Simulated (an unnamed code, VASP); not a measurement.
# Cross-check of Ti2NCl2 (Ti2NCl2 MXene, 1 layer) between VASP and the unnamed code

One calculation is typed for both programs; each brings its own data sets. How far apart do they land? Of the first pair: The structure shown is the start of the unnamed-code relaxation below; VASP solves that cell, so the two are compared at the walk's first step.

Program: the unnamed code. Level of theory: plane waves, with VASP 6.6.1 beside it; PBE. Results are calculated unless marked as measured.

## (1) The starting structure

The cell holds 5 atoms: 2 Cl, 2 Ti and 1 N. Cell: a = 3.029 Å, b = 3.029 Å, c = 22.851 Å, α = 90.0°, β = 90.0°, γ = 120.0°. Vacuum lies along c.

## (2) the unnamed code: relaxation, PBE

The unnamed code runs on its default PAW (the set named soft_2) files.

The two programs are compared at the cell with which this relaxation starts, whose forces are those of its first step.

Contents of input.yaml:

```yaml
crystal:
  lattice:
    - [3.02874, 0.0, 0.0]
    - [-1.51437, 2.6229657815, 0.0]
    - [0.0, 0.0, 22.850666233]
  atoms:
    - { symbol: Cl, position: [0.3333333333, 0.6666666667, 0.3719804015] }
    - { symbol: Ti, position: [0.6666666667, 0.3333333333, 0.4477013012] }
    - { symbol: "N", position: [0.0, 0.0, 0.5] }
    - { symbol: Ti, position: [0.3333333333, 0.6666666667, 0.5522986988] }
    - { symbol: Cl, position: [0.6666666667, 0.3333333333, 0.6280195985] }
kpoints:
  mp_grid: { grid: [12, 12, 1] }
hamiltonian:
  xc: pbe
scf:
  occupations: { method: fermi_dirac, width: 0.05 }
  convergence: { dr2_threshold: 1.0e-08 }
efield:
  axis: 3
  dipole_correction: true
  ramp_position: 0.97
  ramp_width: 0.04
relax:
  f_tol: 0.01
  cell: { fix: [c, alpha, beta] }
output:
  write_potential: true
  write_density: true
  volumetric_format: npy
```

Command:

```
$ dft run input.yaml --threads 4 --pin off --max-ram 8192MiB --backend cpu --events-out ev --progress --plain --runs-dir out
```

Numbers of over 12 decimals in the logs are rounded to 6 here.

The log of the run:

```text
Warning: relax.cell: scf.convergence.dr2_threshold = 1e-8 eV is looser than the 5e-10 eV advised for a relaxation that steers and ends on the stress (1e-10 eV for each atom of the cell: 5). What an SCF threshold leaves in a stress goes as its square root, and in the free energy as the threshold itself, and one threshold admits the most on a small cell: [figures from the program's tests cut] Set scf.convergence.dr2_threshold to 5e-10 eV or tighter. The threshold is an SCF's pass mark: one that does not reach it within its budget of iterations ends unconverged, or closes short of it on a stop that the run arms, and scf.convergence.dr2_threshold's page says what that costs each kind of run
Engine: dft, aarch64-unknown-linux-gnu
Pseudopotentials: kind: paw
Pseudopotential: Cl, paw, valence charge 7, recommended cutoff 420 eV (normal), Cl.paw
Pseudopotential: Ti, paw, valence charge 12, recommended cutoff 420 eV (normal), Ti.paw
Pseudopotential: N, paw, valence charge 5, recommended cutoff 420 eV (normal), N.paw
Functional definition: PBE
  parameter kappa = 0.804
  parameter beta = 0.066725
  exchange = pbe_x(kappa = kappa, mu = beta*pi^2/3)
  correlation = pbe_c(beta = beta)
Crystal: 5 atoms, lattice volume = 181.532 Å³
Basis set: ecut = 420 eV, 3509 PW (Γ), exchange–correlation on 48×48×320 points (8 copies of the dense FFT grid, shifted against one another)
Bands: 27, of which v1, the nominal top of the filled ones, is band 22 counted from 1 (21 counted from 0)
Symmetry: 6 space group operations
k-points: 19 of 144 (time reversal used)
Non-local potential: Cl, projectors of the file, l = 0: 2, l = 1: 2, l = 2: 2
Non-local potential: Ti, projectors of the file, l = 0: 3, l = 1: 2, l = 2: 3, l = 3: 1
Non-local potential: N, projectors of the file, l = 0: 2, l = 1: 2, l = 2: 1
PAW form: soft (Blöchl's): semilocal exchange-correlation on the pseudo side does not see the compensation charge
PAW one-centre angular grid: Cl, 110 points (default); XC on 64 Gauss nodes
PAW one-centre angular grid: Ti, 590 points (default); XC on 64 Gauss nodes
PAW one-centre angular grid: N, 110 points (default); XC on 64 Gauss nodes
Initial density: superposition of atomic densities (neutral atoms: chi_scale 0, normalization atom), corrected by the library's trained network
Initial wavefunctions: pseudopotential atomic-orbital guess
Functional: x = pbe(κ = 0.804, μ = 0.219515), c = pbe(β = 0.066725)
SCF iter   1: F=—  HF=-7549.971202 eV  |F-HF|=—  |Δ(HF+E_count)|=         —  Δρ=3.94e-3  dr2=2.22e-1  ethr=1.77e-3  p=0.000 e·Å  D=1.09e-4 V/Å  ΔV_dip=-0.00 eV  dr2_dipole=5.82e-7  V_vac-E_F(+/−)=4.81/4.81 eV  ⟨swp⟩=8.2  Hψ=2672  notcnv=0
efield: sawtooth ramp at fractional position 0.9700 (set: `efield.ramp_position`, or a place that a band, a saddle search or an elastic batch's reference lends), width 0.0400; the density the first Hamiltonian is built on has a dipole p = 0.000 e·Å; the dipole correction subtracts the counter field D = 1.09e-4 V/Å, which shifts the + side's vacuum level by -0.00 eV against the − side's; the planar-averaged density in the ramp window peaks in size at 1.8e-5 e/Å³
preconditioner: auto → LDOS  [metal: Δε(μ)=0.052 eV  Ē_g=8.764 eV  σ=0.050 eV  W_gap=0.24  n_scr=14 (ndim 8)  ℏωp=14.3 eV  f_vac=0.604  D(μ)=1.94/eV (n_scr^D=10)  β→1.0]
SCF iter   2: F=—  HF=-7549.963723 eV  |F-HF|=—  |Δ(HF+E_count)|=   7.48e-3  Δρ=5.34e-3  dr2=1.39e-1  ethr=5.17e-4  p=-0.000 e·Å  D=-5.59e-5 V/Å  ΔV_dip=0.00 eV  dr2_dipole=3.35e-7  V_vac-E_F(+/−)=3.60/3.60 eV  ⟨swp⟩=2.8  Hψ=977  notcnv=0  defer=1
SCF iter   3: F=—  HF=-7549.938201 eV  |F-HF|=—  |Δ(HF+E_count)|=   2.55e-2  Δρ=7.85e-4  dr2=1.48e-3  ethr=3.22e-4  p=0.000 e·Å  D=1.21e-5 V/Å  ΔV_dip=-0.00 eV  dr2_dipole=7.44e-10  V_vac-E_F(+/−)=3.91/3.91 eV  ⟨swp⟩=2.0  Hψ=815  notcnv=0  defer=1
SCF iter   4: F=—  HF=-7549.938065 eV  |F-HF|=—  |Δ(HF+E_count)|=   1.35e-4  Δρ=4.41e-4  dr2=3.94e-4  ethr=3.45e-6  p=0.000 e·Å  D=9.21e-6 V/Å  ΔV_dip=-0.00 eV  dr2_dipole=5.98e-9  V_vac-E_F(+/−)=3.92/3.92 eV  ⟨swp⟩=3.2  Hψ=978  notcnv=0  defer=1
SCF iter   5: F=—  HF=-7549.938040 eV  |F-HF|=—  |Δ(HF+E_count)|=   2.53e-5  Δρ=1.18e-4  dr2=2.65e-5  ethr=9.16e-7  p=0.000 e·Å  D=4.84e-6 V/Å  ΔV_dip=-0.00 eV  dr2_dipole=7.14e-10  V_vac-E_F(+/−)=3.90/3.90 eV  ⟨swp⟩=2.0  Hψ=723  notcnv=0  defer=1
SCF iter   6: F=—  HF=-7549.938062 eV  |F-HF|=—  |Δ(HF+E_count)|=   2.22e-5  Δρ=2.55e-5  dr2=5.64e-7  ethr=6.17e-8  p=0.000 e·Å  D=2.72e-6 V/Å  ΔV_dip=-0.00 eV  dr2_dipole=2.22e-11  V_vac-E_F(+/−)=3.90/3.90 eV  ⟨swp⟩=2.2  Hψ=769  notcnv=0  defer=1
[...]
Crystal: 5 atoms, lattice volume = 206.970 Å³
iter 1 solved again at ethr=6.38e-7 eV; its pass at ethr=3.10e-3 eV (dr2=2.74e-4 eV) is discarded
SCF iter   1: F=—  HF=-7550.597370 eV  |F-HF|=—  |Δ(HF+E_count)|=         —  Δρ=2.51e-4  dr2=2.41e-4  ethr=6.38e-7  p=-0.000 e·Å  D=-9.54e-7 V/Å  ΔV_dip=0.00 eV  dr2_dipole=1.75e-13  V_vac-E_F(+/−)=4.32/4.32 eV  ⟨swp⟩=3.6  Hψ=3544  notcnv=0
[...]
SCF 8 converged in 5 iterations: F = -7550.597245 eV  dr2 = 7.35e-9
relax step   8: F+E_penalty+E_count = -7550.59724546 eV  Δ(F+E_penalty+E_count) = -1.555e-4 eV  max|allowed force component| = 5.472e-4 eV/Å  Δτ_max = 0.0029 Å  P = +0.005 GPa  Ω = 206.970 Å³  energy of the carried Pulay correction = -1.901e-4 eV  fix = [c, alpha, beta]  reactions: c -0.002 GPa  (5 SCF iters, accepted)
iter 1 solved again at ethr=2.05e-6 eV; its pass at ethr=3.10e-3 eV (dr2=8.82e-4 eV) is discarded
SCF iter   1: F=—  HF=-7550.597193 eV  |F-HF|=—  |Δ(HF+E_count)|=         —  Δρ=3.23e-5  dr2=1.07e-7  ethr=2.05e-6  p=-0.000 e·Å  D=-8.96e-7 V/Å  ΔV_dip=0.00 eV  dr2_dipole=4.58e-13  V_vac-E_F(+/−)=4.34/4.34 eV  ⟨swp⟩=3.6  Hψ=3970  notcnv=0
efield: sawtooth ramp at fractional position 0.9700 (set: `efield.ramp_position`, or a place that a band, a saddle search or an elastic batch's reference lends), width 0.0400; the density the first Hamiltonian is built on has a dipole p = -0.000 e·Å; the dipole correction subtracts the counter field D = -8.96e-7 V/Å, which shifts the + side's vacuum level by +0.00 eV against the − side's; the planar-averaged density in the ramp window peaks in size at 2.6e-6 e/Å³
eigensolver tolerance schedule: the retry pair's looser diagonalisation over-reported the residual by 8223.39 of it (diagonalisation noise at an unbounded share of the residual, at the tolerance the schedule requests for it); recorded, not acted on — ethr = c·dr2/N_el stays at c = 1.0e-1
preconditioner: auto → LDOS  [metal: Δε(μ)=0.016 eV  Ē_g=8.725 eV  σ=0.050 eV  W_gap=0.08  n_scr=14 (ndim 8)  ℏωp=13.4 eV  f_vac=0.626  D(μ)=2.31/eV (n_scr^D=10)  β→1.0]
SCF iter   2: F=—  HF=-7550.597437 eV  |F-HF|=—  |Δ(HF+E_count)|=   2.45e-4  Δρ=7.98e-6  dr2=1.76e-7  ethr=2.49e-10  p=-0.000 e·Å  D=-4.77e-7 V/Å  ΔV_dip=0.00 eV  dr2_dipole=1.07e-12  V_vac-E_F(+/−)=4.34/4.34 eV  ⟨swp⟩=4.1  Hψ=1568  notcnv=0
SCF iter   3: F=-7550.597437 eV  HF=-7550.597437 eV  |F-HF|=2.52e-9  |Δ(HF+E_count)|=   2.82e-8  Δρ=1.61e-6  dr2=4.11e-9  ethr=2.33e-11  p=-0.000 e·Å  D=-8.59e-7 V/Å  ΔV_dip=0.00 eV  dr2_dipole=9.36e-16  V_vac-E_F(+/−)=4.34/4.34 eV  ⟨swp⟩=11.3  Hψ=4629  notcnv=0
SCF 9 converged in 3 iterations: F = -7550.597437 eV  dr2 = 4.11e-9
relax step   9: F+E_penalty+E_count = -7550.59743715 eV  Δ(F+E_penalty+E_count) = -1.917e-4 eV  max|allowed force component| = 5.612e-4 eV/Å  Δτ_max = 0.0000 Å  P = +0.004 GPa  Ω = 206.970 Å³  fix = [c, alpha, beta]  reactions: c -0.003 GPa  stress off target by 8.11e-3 GPa on what of the cell is left free  SCF on the basis re-selected at this cell (its energy is not comparable with the rows above)  (3 SCF iters)
basis re-selected at this cell: Δ(F+E_penalty+E_count) = -1.917e-4 eV, ΔP = -0.000 GPa vs the last step (what re-selecting the basis moved, of the pressure what is left beyond the Pulay correction that the steps carried, after the strain that the cell walked since its last selection, with what the two solves' SCF thresholds leave and, on support functions, any second-order correction that the steps lacked; it is no m [...]
SCF converged after 3 iterations
Free energy (F): -7550.597437 eV
Harris-Foulkes:  -7550.597437 eV  (|F-HF|=2.52e-9)
Internal energy: -7550.579817 eV  (E = F + TS)
E sigma→0 (E₀):  -7550.588627 eV
Entropy (-TS):   -0.017620 eV (-3.524 meV/atom)
Fermi energy:    1.312936 eV
Dipole field:    D = -0.000001 V/Å  (p = -0.000001 e·Å, saw-weighted, corrected)
Work function:   Φ+ = 4.3400 eV   Φ− = 4.3400 eV
Levels:          The Fermi level and band energies are counted from a zero that moves with the ramp; work functions are not
--- Per-component energies (eV) ---
  E_band       = -777.645142
  E_kinetic    = 1002.755487
  E_local      = -39860.557094  (includes V_loc(G=0)·N_el)
  E_nonlocal   = 117.585763
  E_hartree    = 19442.530531
  E_xc         = -472.351799
  E_vxc        = -568.677166  (∫ρ·V_xc dr)
  E_paw        = -3540.599499  (= ΣΔE_a)
  E_vpaw       = -353.807986  (= ΣTr[D̂ρ^β])
  E_aug_tail   = 0.000462  (compensation charges beyond the density's cutoff)
  E_efield     = 0.000000  (sawtooth field / dipole correction)
  E_vefield    = 0.000008  (∫n·V_field dr)
  E_ewald      = 15760.056332
  E_smearing   = -0.017620  (= −TS)
  E_closure    = 0.000000  (closes the sum)
  Σ components = -7550.597437   (vs F -7550.597437, Δ=0.00e0)
--- Forces (eV/Å), atoms counted from 1 ---
  atom   1  Cl     0.00000000     0.00000000     0.00046675
  atom   2  Ti    -0.00000000    -0.00000000     0.00056117
  atom   3  N     -0.00000000    -0.00000000    -0.00000035
  atom   4  Ti     0.00000000     0.00000000    -0.00056070
  atom   5  Cl    -0.00000000    -0.00000000    -0.00046690
  max |Σ_I F_I| component: 3.12e-8 eV/Å
--- Stress (GPa, compression-positive) ---
        0.008108       0.000000      -0.000000
        0.000000       0.008108       0.000000
       -0.000000       0.000000      -0.003004
  P = ⅓ Tr σ = 0.0044 GPa (0.044 kbar)
--- Band table (eV; the first three rows and the last of 19) ---
  k-point 0: bands = [... 18 lower, -1.6359, -1.6359, 0.5671, 0.5671, 1.7682, 2.4805, 2.6686, 2.6686, ... 1 higher]
  k-point 1: bands = [... 18 lower, -2.0551, -1.7711, 0.4909, 0.6984, 1.7642, 2.3598, 2.6843, 2.8121, ... 1 higher]
  k-point 2: bands = [... 18 lower, -2.3930, -2.0614, 0.2078, 1.0127, 1.7526, 2.2906, 2.7235, 2.8492, ... 1 higher]
  k-point 18: bands = [... 18 lower, -3.8551, -3.1106, 1.2457, 1.2457, 1.3094, 3.0777, 3.0777, 3.1743, ... 1 higher]
--- Relaxed structure (7 steps of the walk, 7 accepted, 2 SCFs on fresh bases) ---
  F+E_penalty+E_count = -7550.59743715 eV   max|allowed force component| = 5.612e-4 eV/Å   (the final SCF, on the basis selected at the relaxed cell)
  cell:  # Å, volume = 206.9700 Å³
    - [3.233992, 7.595848227608145e-18, 0]
    - [-1.616996, 2.800719, 0]
    - [0, 0, 22.850666233]
  atoms:
    - { symbol: Cl, position: [0.333333, 0.666667, 0.381890] }
    - { symbol: Ti, position: [0.666667, 0.333333, 0.455506] }
    - { symbol: N, position: [0, 0, 0.500000] }
    - { symbol: Ti, position: [0.333333, 0.666667, 0.544494] }
    - { symbol: Cl, position: [0.666667, 0.333333, 0.618110] }
```

Run time: 28 s. Hardware: 4 threads of Arm Neoverse V1, shared host; peak memory 0.59 GiB.

Reading the cycles: dr2 is the Hartree energy of the density residual (eV), the measure of convergence; HF is the Harris–Foulkes estimate of the energy, which meets the free energy F at convergence.

[end of part 1 of 2]

[Lines on the potential files, build, host, timing and source positions are cut from VASP's logs without a mark.]

[Logs are printed without paths, hosts, clocks, repeated set-up lines and the standing remarks that a program may print on its own settings, such as how far it seeks lower states.]

[Hosts, paths, dates, database ids (printed as entryN), source tags and the programs' standing remarks are cut or masked in the printed files.]

[VASP runs that did not converge can be left out without a line of their own.]
